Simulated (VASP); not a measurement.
Computed with PBE GGA, VASP's PBE PAW potentials (set 64) (plane waves; VASP).

VASP ran on this input.

**KPOINTS**
```
Automatic mesh
0
Gamma
9 7 1
0 0 0
```

File POSCAR:
```
VN(110) slab
1
    2.9133829970    -0.0000000000    -0.0000000000
   -0.0000000000     4.1201458511     0.0000000000
    0.0000000000     0.0000000000    29.4949796628
V N
10 10
Direct
  0.0000000000   0.0000000000   0.2848103332
  0.5000000000   0.5000000000   0.3236800458
  0.0000000000   0.0000000000   0.3769326697
  0.5000000000   0.5000000000   0.4252334646
  0.0000000000   0.0000000000   0.4754890983
  0.5000000000   0.5000000000   0.5245109017
  0.0000000000   0.0000000000   0.5747665354
  0.5000000000   0.5000000000   0.6230673303
  0.0000000000   0.0000000000   0.6763199542
  0.5000000000   0.5000000000   0.7151896668
  0.5000000000   0.0000000000   0.3255617321
  0.0000000000   0.5000000000   0.2765196629
  0.5000000000   0.0000000000   0.4250619140
  0.0000000000   0.5000000000   0.3763160559
  0.5000000000   0.0000000000   0.5243026393
  0.0000000000   0.5000000000   0.4756973607
  0.5000000000   0.0000000000   0.6236839441
  0.0000000000   0.5000000000   0.5749380860
  0.5000000000   0.0000000000   0.7234803371
  0.0000000000   0.5000000000   0.6744382679
```

**INCAR**
```
# general
SYSTEM   =  VN(110) slab
PREC     =  Normal
ENCUT    =  450
LREAL    =  Auto
LASPH    =  .True.

# electronic loop
EDIFF    =  1E-5
NELM     =  100
NELMIN   =  4
ALGO     =  Normal
LMAXMIX  =  4

# smearing
ISMEAR   =  1
SIGMA    =  0.1

# functional
GGA      =  PE

# ions
IBRION   =  2
NSW      =  120
ISIF     =  2
EDIFFG   =  -0.03

# output
LWAVE    =  .True.
LCHARG   =  .False.

# other
LDIPOL   =  .True.
IDIPOL   =  3
DIPOL    =  0.5 0.5 0.5
```

POTCAR, in this order: V_sv N (PBE.64 set). Program: vasp_std.

Question: What will the output report for the number of irreducible k-points (NKPTS), largest plane-wave count, number of space-group operations, FFT grid (NGX, NGY, NGZ)?

Answer: 
| Quantity | Value |
|---|---|
| number of irreducible k-points (NKPTS) | 20 |
| largest plane-wave count | 7728 |
| number of space-group operations | 8 |
| FFT grid (NGX, NGY, NGZ) | 16 × 24 × 160 |

The cell is a thin slab with vacuum, built from VN (rock salt, which distorts at low temperature): (110) face. The run is not spin-polarised, so no magnetic state was tried.
